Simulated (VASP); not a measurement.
```
AlSb
1.0
    0.00000     3.13140     3.13140
    3.13140     0.00000     3.13140
    3.13140     3.13140     0.00000
Al Sb
1 1
Direct
  0.00000   0.00000   0.00000
  0.25000   0.25000   0.25000
```

The base run (VASP): PBE GGA, plane waves, VASP's PBE PAW potentials (set 64). Settings: 400 eV cut-off, 7×7×7 Γ-centred mesh, Gaussian smearing of 0.050 eV, potentials Al Sb.

One setting is varied; ΔE counts from the base run. The base run took about 5 core-seconds. Costs are core time on shared hosts, one run each; read them as rough ratios.

Pressures at a finite cut-off, here 400 eV, hold a Pulay part, which wasn't tested here.

```json
[
 {"setting": "KPOINTS 3×3×3 Monkhorst-Pack mesh", "cost over the base run": "within a factor of 2", "electronic steps": "13", "ΔE (meV/atom)": "214.2", "pressure (GPa)": "0.07"},
 {"setting": "KPOINTS 5×5×5 Monkhorst-Pack mesh", "cost over the base run": "within a factor of 2", "electronic steps": "12", "ΔE (meV/atom)": "18.1", "pressure (GPa)": "-0.67"},
 {"setting": "base run", "cost over the base run": "reference", "electronic steps": "12", "ΔE (meV/atom)": "0.0", "pressure (GPa)": "-0.71"},
 {"setting": "KPOINTS 6×6×6 Monkhorst-Pack mesh", "cost over the base run": "within a factor of 2", "electronic steps": "12", "ΔE (meV/atom)": "-3.1", "pressure (GPa)": "-0.70"},
 {"setting": "KPOINTS 8×8×8 Monkhorst-Pack mesh", "cost over the base run": "about 2 times", "electronic steps": "12", "ΔE (meV/atom)": "-3.2", "pressure (GPa)": "-0.70"}
]
```

Left out are runs that failed, have no time on record or changed the cell.

The compound is AlSb in the zinc blende structure. The cell was not relaxed at this level.
